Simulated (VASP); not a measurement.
A convergence study with VASP on BN (hex): one setting is varied, all else stays as given below, so the limit is that of these other settings. ε∞ is the independent-particle value.

```
BN
1.0
    1.25200    -2.16853     0.00000
    1.25200     2.16853     0.00000
    0.00000     0.00000     6.66000
B N
2 2
Direct
  0.33333   0.66667   0.25000
  0.66667   0.33333   0.75000
  0.66667   0.33333   0.25000
  0.33333   0.66667   0.75000
```

These are PBE GGA, VASP's PBE PAW potentials (set 64) (plane waves; VASP) values and carry that method's errors. The tightest run used: 700 eV cut-off, 8×8×3 Γ-centred mesh, Gaussian smearing of 0.050 eV, potentials B N.

```tsv
setting	mean ε∞	bands
NBANDS = 9	2.17	9
NBANDS = 10	2.95	10
NBANDS = 12	3.56	12
NBANDS = 16	4.00	16
```

These are the cheaper rows. Estimate the results at NBANDS = 136, and how far the last row shown lies from them.

| quantity | tightest run | last row shown is off by |
|---|---|---|
| mean ε∞ | 4.23 | -0.23 |

The compound is BN in the hex structure. The cell was not relaxed at this level.
